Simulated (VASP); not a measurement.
The system is Ga2PN.

```
CELL_PARAMETERS angstrom
3.20231 0.00000 0.00000
-1.60115 2.77328 0.00000
0.00000 0.00000 13.30351
ATOMIC_POSITIONS crystal
Ga 0.33333 0.66667 0.58004
Ga 0.66667 0.33333 0.41996
Ga 0.66667 0.33333 0.08004
Ga 0.33333 0.66667 0.91996
P 0.33333 0.66667 0.25000
P 0.66667 0.33333 0.75000
N 0.00000 0.00000 0.50000
N 0.00000 0.00000 0.00000
```

The cell was built by a generator and needn't be a form met in nature.

| Property | Result |
| --- | --- |
| Program | VASP 6.6.1 |
| Task | relaxation of cell and atoms |
| Functional | PBE |
| Potentials or basis | VASP PAW PBE potentials, release 64 (Ga_d, P, N) |
| Cutoff | 520 eV |
| k mesh | 5 × 5 × 1 |
| Occupations | gaussian, width 0.15 eV |
| Spin | no spin polarisation |

At the start: pressure 0.6 GPa; volume 14.77 Å³/atom.

Question: Where does the relaxation end?

Answer: Over 13 steps the energy falls by 246.9 meV/atom and the volume is 13.28 Å³/atom (-10.1 %); space group P6_3/mmc (No. 194, to 0.05 Å).

The path:
| step | energy change (eV) | largest force (eV/Å) | pressure (GPa) | volume (Å³) |
| --- | --- | --- | --- | --- |
| 1 | 0.0000 | 3.0141 | 0.64 | 118.15 |
| 2 | -1.1412 | 0.7889 | -6.44 | 119.13 |
| 3 | -1.2336 | 0.1465 | -7.80 | 119.45 |
| 4 | -1.7690 | 0.5227 | 0.86 | 106.82 |
| 5 | -1.8028 | 0.5241 | 2.86 | 104.55 |
| 6 | -1.7606 | 0.7174 | 7.88 | 100.75 |
| 7 | -1.9160 | 0.0990 | 4.80 | 102.76 |
| 8 | -1.9602 | 0.1818 | -1.50 | 108.38 |
| 9 | -1.9737 | 0.0380 | -0.98 | 106.38 |
| 10 | -1.9724 | 0.0355 | 1.08 | 105.89 |
| 11 | -1.9735 | 0.1039 | -0.08 | 106.19 |
| 12 | -1.9736 | 0.0973 | -0.44 | 106.26 |
| 13 | -1.9753 | 0.0215 | 0.36 | 106.23 |

Final structure:
```yaml
crystal:
  lattice:
    - [3.21541, 0.00000, 0.00000]
    - [-1.60771, 2.78463, 0.00000]
    - [0.00000, 0.00000, 11.86474]
  atoms:
    - { symbol: Ga, position: [0.33333, 0.66667, 0.60229] }
    - { symbol: Ga, position: [0.66667, 0.33333, 0.39771] }
    - { symbol: Ga, position: [0.66667, 0.33333, 0.10229] }
    - { symbol: Ga, position: [0.33333, 0.66667, 0.89771] }
    - { symbol: P, position: [0.33333, 0.66667, 0.25000] }
    - { symbol: P, position: [0.66667, 0.33333, 0.75000] }
    - { symbol: N, position: [0.00000, 0.00000, 0.50000] }
    - { symbol: N, position: [0.00000, 0.00000, 0.00000] }
```

Caveat: the k mesh is coarse (spacing up to 0.47 Å⁻¹), so the values aren't converged; the relaxation stopped at a loose force limit of 0.08 eV/Å, so its end isn't a converged minimum.

Run time: the PBE cell relaxation behind this (8 atoms in its input) needed 75 s of wall time on 2 MPI ranks of Intel Xeon Platinum 8375C (Ice Lake). Command: `mpirun -np 2 vasp_std > vasp.out`. The host was shared, so the time is rough.
